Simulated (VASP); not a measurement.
Data:

```xyz
2
Lattice="0.0000 2.2983 2.3039 2.3711 0.0000 2.3039 2.3711 2.2983 0.0000" Properties=species:S:1:pos:R:3 pbc="T T T"
Hf     0.0000     0.0000     0.0000
C      2.4524     2.2983     2.3039
```

These are PBE GGA, VASP's PBE PAW potentials (set 64) (plane waves; VASP) values and carry that method's errors. Run with 520 eV cut-off, 12×12×12 Γ-centred mesh, first-order Methfessel-Paxton smearing of 0.10 eV, potentials Hf_pv C.

Unless said otherwise, spin-orbit coupling is left out, though it shifts the bands of the heavy elements here.

Question: Estimate the energy per atom (σ→0), largest force, band gap (on the k-mesh) with the smallest direct gap where there is one.

Answer: 
- band gap (on the k-mesh): none (metal, semimetal or under 0.01 eV)
- energy per atom (σ→0): -10.504 eV/atom
- largest force: 0.460 eV/Å

Only differences to runs with the same potentials and settings are physical.

The compound is HfC in the rock salt structure. The cell was not relaxed at this level, atoms are displaced from their ideal sites.
